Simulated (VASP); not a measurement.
Method: PBE GGA, VASP's PBE PAW potentials (set 64) (plane waves; VASP).

VASP input:

### INCAR
```
SYSTEM = PbS
PREC = Accurate
ENCUT = 400
EDIFF = 1E-6
NELM = 100
ALGO = Normal
LREAL = .FALSE.
LASPH = .TRUE.
ISMEAR = 0
SIGMA = 0.05
GGA = PE
LMAXMIX = 4
LWAVE = .FALSE.
LCHARG = .FALSE.
ISIF = 2
IBRION = 2
NSW = 40
EDIFFG = -0.01
```

**POSCAR**
```
PbS
1.0
  0.0000000000   2.9700000000   2.9700000000
  2.9700000000   0.0000000000   2.9700000000
  2.9700000000   2.9700000000   0.0000000000
Pb S
1 1
Direct
 -0.0117845118   0.0117845118   0.0286195286
  0.5000000000   0.5000000000   0.5000000000
```

File KPOINTS:
```
Automatic mesh
0
G
  6 6 6
```

POTCAR, in this order: Pb_d S (PBE.64 set). Program: vasp_std.

Output

File OUTCAR:
```
 ion  position               nearest neighbor table
   1  0.988  0.012  0.029-   2 2.85   2 2.92   2 2.97   2 2.97   2 3.02   2 3.09
   2  0.500  0.500  0.500-   1 2.85   1 2.92   1 2.97   1 2.97   1 3.02   1 3.09
  LATTYP: Found a face centered cubic cell.
 ALAT       =     5.9400000000
 Subroutine PRICEL returns:
 Original cell was already a primitive cell.
 Subroutine GETGRP returns: Found  2 space group operations
The static configuration has the point symmetry C_1h.
The dynamic configuration has the point symmetry C_1h.
 Subroutine INISYM returns: Found  2 space group operations
 Subroutine IBZKPT returns following result:
 Found     68 irreducible k-points:

 Following reciprocal coordinates:
            Coordinates               Weight
  0.000000  0.000000  0.000000      1.000000
  0.166667  0.000000  0.000000      4.000000
  0.000000  0.000000  0.166667      4.000000
  0.333333  0.000000  0.000000      4.000000
  0.000000  0.000000  0.333333      4.000000
  0.500000  0.000000  0.000000      2.000000
  0.000000  0.000000  0.500000      2.000000
  0.166667  0.166667  0.000000      2.000000
  0.000000  0.166667  0.166667      2.000000
  0.166667  0.000000  0.166667      2.000000
  0.333333  0.166667  0.000000      4.000000
  0.000000  0.333333  0.166667      4.000000
  0.166667  0.000000  0.333333      4.000000
  0.166667  0.166667 -0.166667      4.000000
  0.000000  0.166667  0.333333      4.000000
 -0.166667  0.166667 -0.166667      4.000000
  0.500000  0.166667  0.000000      4.000000
  0.000000  0.500000  0.166667      4.000000
  0.166667  0.000000  0.500000      4.000000
  0.166667  0.166667 -0.333333      4.000000
  0.000000  0.166667  0.500000      4.000000
 -0.166667  0.333333 -0.166667      4.000000
 -0.333333  0.166667  0.000000      4.000000
  0.000000 -0.333333  0.166667      4.000000
  0.166667  0.000000 -0.333333      4.000000
  0.166667  0.166667  0.500000      4.000000
  0.000000  0.166667 -0.333333      4.000000
 -0.166667  0.500000 -0.166667      4.000000
 -0.166667  0.166667  0.000000      2.000000
  0.000000 -0.166667  0.166667      4.000000
  0.166667  0.000000 -0.166667      4.000000
  0.166667  0.166667  0.333333      2.000000
  0.333333  0.333333  0.000000      2.000000
  0.000000  0.333333  0.333333      2.000000
  0.333333  0.000000  0.333333      2.000000
  0.500000  0.333333  0.000000      4.000000
  0.000000  0.500000  0.333333      4.000000
  0.333333  0.000000  0.500000      4.000000
  0.333333  0.333333 -0.166667      4.000000
  0.000000  0.333333  0.500000      4.000000
   k-points           NKPTS =     68   k-points in BZ     NKDIM =     68   number of bands    NBANDS=     14
   number of dos      NEDOS =    301   number of ions     NIONS =      2
   total plane-waves  NPLWV =  21952
   dimension x,y,z NGX =    28 NGY =   28 NGZ =   28
   dimension x,y,z NGXF=    56 NGYF=   56 NGZF=   56
   ions per type =               1   1
   PREC   = accura    normal or accurate (medium, high low for compatibility)
   ISTART =      0    job   : 0-new  1-cont  2-samecut
   ICHARG =      2    charge: 1-file 2-atom 10-const
   ISPIN  =      1    spin polarized calculation?
   LNONCOLLINEAR =      F non collinear calculations
   LSORBIT =      F    spin-orbit coupling
   INIWAV =      1    electr: 0-lowe 1-rand  2-diag
   ENCUT  =  400.0 eV  29.40 Ry    5.42 a.u.   6.85  6.85  6.85*2*pi/ulx,y,z
   NELM   =    100;   NELMIN=  2; NELMDL= -5     # of ELM steps
   EDIFF  = 0.1E-05   stopping-criterion for ELM
   LREAL  =      F    real-space projection
   NLSPLINE    = F    spline interpolate recip. space projectors
   LMAXMIX     =    4 max onsite mixed and CHGCAR
...
```

OSZICAR:
```
       N       E                     dE             d eps       ncg     rms          rms(c)
DAV:   1     0.147396440204E+03    0.14740E+03   -0.84533E+03  1904   0.125E+03
DAV:   2     0.264888177532E+01   -0.14475E+03   -0.14160E+03  2132   0.332E+02
DAV:   3    -0.893667525775E+01   -0.11586E+02   -0.11488E+02  2390   0.984E+01
DAV:   4    -0.922450097181E+01   -0.28783E+00   -0.28768E+00  2172   0.187E+01
DAV:   5    -0.923580833901E+01   -0.11307E-01   -0.11307E-01  2732   0.341E+00    0.465E+00
DAV:   6    -0.875183789735E+01    0.48397E+00   -0.14981E+00  2896   0.976E+00    0.333E+00
DAV:   7    -0.875316932646E+01   -0.13314E-02   -0.15075E-01  2094   0.224E+00    0.189E+00
DAV:   8    -0.875666844803E+01   -0.34991E-02   -0.16081E-02  2102   0.160E+00    0.222E-01
DAV:   9    -0.875628795340E+01    0.38049E-03   -0.32548E-03  3018   0.572E-01    0.906E-02
DAV:  10    -0.875646451035E+01   -0.17656E-03   -0.35889E-04  2036   0.128E-01    0.413E-02
DAV:  11    -0.875647706988E+01   -0.12560E-04   -0.52434E-05  2282   0.883E-02    0.139E-02
DAV:  12    -0.875647799024E+01   -0.92036E-06   -0.33439E-06  2354   0.185E-02
   1 F= -.87564780E+01 E0= -.87564780E+01  d E =-.875648E+01
       N       E                     dE             d eps       ncg     rms          rms(c)
DAV:   1    -0.875680127135E+01   -0.32420E-03   -0.12081E-01  2018   0.232E+00    0.549E-02
DAV:   2    -0.875704697097E+01   -0.24570E-03   -0.25402E-03  2890   0.534E-01    0.151E-02
DAV:   3    -0.875704352166E+01    0.34493E-05   -0.18140E-05  2228   0.398E-02    0.101E-02
DAV:   4    -0.875704220245E+01    0.13192E-05   -0.11884E-05  2266   0.294E-02    0.361E-03
DAV:   5    -0.875704234286E+01   -0.14041E-06   -0.16848E-06  1772   0.906E-03
   2 F= -.87570423E+01 E0= -.87570423E+01  d E =-.564353E-03
       N       E                     dE             d eps       ncg     rms          rms(c)
DAV:   1    -0.875579652952E+01    0.12457E-02   -0.10841E+00  2024   0.699E+00    0.171E-01
DAV:   2    -0.875844548920E+01   -0.26490E-02   -0.27777E-02  2892   0.194E+00    0.555E-02
DAV:   3    -0.875840403859E+01    0.41451E-04   -0.18505E-04  2700   0.153E-01    0.354E-02
DAV:   4    -0.875838593261E+01    0.18106E-04   -0.13209E-04  2432   0.134E-01    0.114E-02
DAV:   5    -0.875838743217E+01   -0.14996E-05   -0.13636E-05  2018   0.248E-02    0.907E-03
DAV:   6    -0.875838795530E+01   -0.52313E-06   -0.64103E-07  1258   0.110E-02
   3 F= -.87583880E+01 E0= -.87583880E+01  d E =-.190997E-02
       N       E                     dE             d eps       ncg     rms          rms(c)
DAV:   1    -0.874704935572E+01    0.11338E-01   -0.43261E+00  2030   0.141E+01    0.351E-01
DAV:   2    -0.876011651868E+01   -0.13067E-01   -0.13636E-01  2904   0.413E+00    0.124E-01
DAV:   3    -0.875993697968E+01    0.17954E-03   -0.85132E-04  2456   0.344E-01    0.802E-02
DAV:   4    -0.875985355052E+01    0.83429E-04   -0.62249E-04  2468   0.320E-01    0.250E-02
DAV:   5    -0.875986010149E+01   -0.65510E-05   -0.61480E-05  2024   0.596E-02    0.185E-02
DAV:   6    -0.875986249709E+01   -0.23956E-05   -0.55725E-06  2234   0.328E-02    0.101E-02
DAV:   7    -0.875986158998E+01    0.90711E-06   -0.30643E-06  1658   0.238E-02
   4 F= -.87598616E+01 E0= -.87598616E+01  d E =-.338360E-02
       N       E                     dE             d eps       ncg     rms          rms(c)
DAV:   1    -0.869921919985E+01    0.60643E-01   -0.17392E+01  2042   0.295E+01    0.760E-01
DAV:   2    -0.876086715661E+01   -0.61648E-01   -0.63260E-01  2874   0.788E+00    0.247E-01
DAV:   3    -0.876034180244E+01    0.52535E-03   -0.40934E-03  2264   0.710E-01    0.166E-01
DAV:   4    -0.876008462524E+01    0.25718E-03   -0.23204E-03  2444   0.584E-01    0.537E-02
DAV:   5    -0.876011403611E+01   -0.29411E-04   -0.26847E-04  2054   0.134E-01    0.382E-02
DAV:   6    -0.876012182658E+01   -0.77905E-05   -0.37139E-05  2476   0.811E-02    0.201E-02
DAV:   7    -0.876011981491E+01    0.20117E-05   -0.87070E-06  2270   0.370E-02    0.950E-03
DAV:   8    -0.876011978191E+01    0.33002E-07   -0.14029E-06  1546   0.127E-02
   5 F= -.87601198E+01 E0= -.87601198E+01  d E =-.364179E-02
       N       E                     dE             d eps       ncg     rms          rms(c)
DAV:   1    -0.875169403167E+01    0.84258E-02   -0.30972E+00  2048   0.119E+01    0.294E-01
DAV:   2    -0.876050238172E+01   -0.88084E-02   -0.91726E-02  2850   0.345E+00    0.964E-02
DAV:   3    -0.876037095602E+01    0.13143E-03   -0.61337E-04  2578   0.290E-01    0.628E-02
DAV:   4    -0.876031007918E+01    0.60877E-04   -0.45128E-04  2434   0.265E-01    0.204E-02
DAV:   5    -0.876031437271E+01   -0.42935E-05   -0.45091E-05  2036   0.514E-02    0.153E-02
DAV:   6    -0.876031645254E+01   -0.20798E-05   -0.46632E-06  2222   0.305E-02    0.823E-03
DAV:   7    -0.876031576688E+01    0.68566E-06   -0.21606E-06  1300   0.201E-02
   6 F= -.87603158E+01 E0= -.87603158E+01  d E =-.383778E-02
```

File OUTCAR:
```
------------------------ aborting loop because EDIFF is reached ----------------------------------------
  FORCE on cell =-STRESS in cart. coord.  units (eV):
  Direction    XX          YY          ZZ          XY          YZ          ZX
  --------------------------------------------------------------------------------------
  Total        0.6109163      0.6109665      0.6110039     -0.0000224      0.0000000      0.0000000
  in kB       18.6806914     18.6822253     18.6833690     -0.0006836      0.0000000      0.0000000
  external PRESSURE =      18.6820952 kB  Pullay stress =       0.0000000 kB
  volume of cell :       52.40
      direct lattice vectors                 reciprocal lattice vectors
     0.000000000  2.970000000  2.970000000    -0.168350168  0.168350168  0.168350168
     2.970000000  0.000000000  2.970000000     0.168350168 -0.168350168  0.168350168
     2.970000000  2.970000000  0.000000000     0.168350168  0.168350168 -0.168350168
  FREE ENERGIE OF THE ION-ELECTRON SYSTEM (eV)
  ---------------------------------------------------
  free  energy   TOTEN  =        -8.7603157669 eV

  energy  without entropy=       -8.7603157664  energy(sigma->0) =       -8.76031577

 reached required accuracy - stopping structural energy minimisation
```
(Selected blocks of OUTCAR.)

File CONTCAR:
```
PbS
   1.00000000000000
     0.0000000000000000    2.9700000000000002    2.9700000000000002
     2.9700000000000002    0.0000000000000000    2.9700000000000002
     2.9700000000000002    2.9700000000000002    0.0000000000000000
  Pb              S
     1     1
Direct
     0.9940082705756964    0.0059917294243036    0.0144635482753075
     0.4942072176243016    0.5057927823756984    0.5141559803246890
```

The compound is PbS in the rock salt structure. In the starting cell atoms are displaced from their ideal sites. This run relaxes the ions in a fixed cell. Symmetry was kept, so distortions that lower it aren't found.
